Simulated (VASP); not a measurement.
Consider the following.

```
Ir
1.0
    2.73780     0.00000     0.00000
    0.00000     2.73780     0.00000
    0.00000     0.00000    30.61165
Ir
8
Cartesian
  0.00000   1.36890   8.53012
  1.36890   0.00000  10.46603
  0.00000   1.36890  12.40194
  1.36890   0.00000  14.33786
  0.00000   1.36890  16.27380
  1.36890   0.00000  18.20971
  0.00000   1.36890  20.14562
  1.36890   0.00000  22.08153
```

All values below come from PBE GGA, VASP's PBE PAW potentials (set 64) (plane waves; VASP). Run with PREC = Normal, EDIFF = 1E-5, 400 eV cut-off, 10×10×1 Γ-centred mesh, first-order Methfessel-Paxton smearing of 0.10 eV, potentials Ir.

Problem. The ions are relaxed. Predict the relaxed structure.

Solution. 
```
Ir
1.0
    2.73780     0.00000     0.00000
    0.00000     2.73780     0.00000
    0.00000     0.00000    30.61165
Ir
8
Direct
  0.00000   0.50000   0.28054
  0.50000   0.00000   0.34056
  0.00000   0.50000   0.40456
  0.50000   0.00000   0.46823
  0.00000   0.50000   0.53177
  0.50000   0.00000   0.59544
  0.00000   0.50000   0.65944
  0.50000   0.00000   0.71946
```

Problem. How much energy does the relaxation gain?

Solution. The energy (σ→0) changes by -13.2 meV/atom, in 6 ionic steps.

The cell is a thin slab with vacuum, built from Ir (fcc): (100) face.
